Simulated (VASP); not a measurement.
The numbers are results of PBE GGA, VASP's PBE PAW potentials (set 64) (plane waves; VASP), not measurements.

VASP ran on this input.

INCAR:
```
SYSTEM=Re
PREC=Accurate; ENCUT=500; LREAL=.False.
LASPH=.True.
EDIFF=1E-6; NELM=100; ALGO=Normal
LMAXMIX=6
ISMEAR=1; SIGMA=0.1
GGA=PE
IBRION=2; NSW=40; ISIF=3
EDIFFG=-0.02; PSTRESS=100
LWAVE=.False.; LCHARG=.False.
```

**KPOINTS**
```
Automatic mesh
0
Gamma
15 15 8
0 0 0
```

**POSCAR**
```
Re
1
    1.3740671053    -2.3799539236    -0.0000000000
    1.3740671053     2.3799539236     0.0000000000
    0.0000000000     0.0000000000     4.4527565812
Re
2
Direct
  0.3333330000   0.6666670000   0.2500000000
  0.6666670000   0.3333330000   0.7500000000
```

POTCAR, in this order: Re (PBE.64 set). Program: vasp_std.

Unless said otherwise, spin-orbit coupling is left out, though it shifts the bands of the heavy elements here.

What does the run give for the energy per atom (σ→0), pressure, band gap (on the k-mesh)?

| Item | Result |
|---|---|
| energy per atom (σ→0) | -12.415 eV/atom |
| band gap (on the k-mesh) | none (metal, semimetal or under 0.01 eV) |
| pressure | 9.87 GPa |

OSZICAR:
```
...
DAV:   5    -0.262081519362E+02   -0.10784E-01   -0.10370E-01  5185   0.286E+00    0.437E+01
DAV:   6    -0.251960445202E+02    0.10121E+01   -0.96782E-01  5586   0.307E+01    0.182E+01
DAV:   7    -0.248441339069E+02    0.35191E+00   -0.70214E-01  5698   0.253E+01    0.610E-01
DAV:   8    -0.248309253900E+02    0.13209E-01   -0.11151E-02  5790   0.136E+00    0.219E-01
DAV:   9    -0.248303808438E+02    0.54455E-03   -0.40760E-04  5612   0.199E-01    0.379E-02
DAV:  10    -0.248303952733E+02   -0.14429E-04   -0.45240E-05  5022   0.622E-02    0.507E-03
DAV:  11    -0.248303951494E+02    0.12384E-06   -0.24761E-07  2721   0.214E-02
   1 F= -.23012684E+02 E0= -.23012929E+02  d E =-.230127E+02
```

The compound is Re in the hcp structure. It was relaxed first under an external pressure of 10 GPa. F and E0 in the last line of OSZICAR include the PV term of that pressure, so they are enthalpies; the energy per atom in the table leaves it out.
